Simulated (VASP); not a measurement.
VASP runs on Ge (diamond) share one base input (PBE GGA, plane waves, VASP's PBE PAW potentials (set 64)) and change the settings named in each case.

**INCAR**
```
SYSTEM  =  Ge
PREC  =  Accurate; ENCUT  =  400; LREAL  =  .FALSE.
LASPH  =  .TRUE.
EDIFF  =  1E-6; NELM  =  100; ALGO  =  Normal
LMAXMIX  =  4
ISMEAR  =  0; SIGMA  =  0.05
GGA  =  PE
ISIF  =  2
LWAVE  =  .FALSE.; LCHARG  =  .FALSE.
```

**POSCAR**
```
Ge
1
    0.0000000000     2.7771790000     2.7964100000
    2.7786350000     0.0000000000     2.7964100000
    2.7786350000     2.7771790000     0.0000000000
Ge
2
Direct
  0.0000000000   0.0000000000   0.0000000000
  0.2455660000   0.2544340000   0.2544340000
```

### KPOINTS
```
Automatic mesh
0
Gamma
7 7 7
0 0 0
```

POTCAR, in this order: Ge_d (PBE.64 set). Program: vasp_std.

| change | irreducible k-points |
|---|---|
| base run | 100 |
| ISYM = -1 | 343 |
| ISYM = 0 | 172 |
| ISYM = 1 | 100 |
| SYMPREC = 1E-3 | 100 |

Left out are runs that ran out of time, are held back, or changed the cell or the kind of run, fixed moments of cells without a moment, rows past the twelfth, gaps on odd meshes, pressures of charged cells and columns that move by less than the noise.

The compound is Ge in the diamond structure. The cell was not relaxed at this level, it is distorted from the ideal structure.
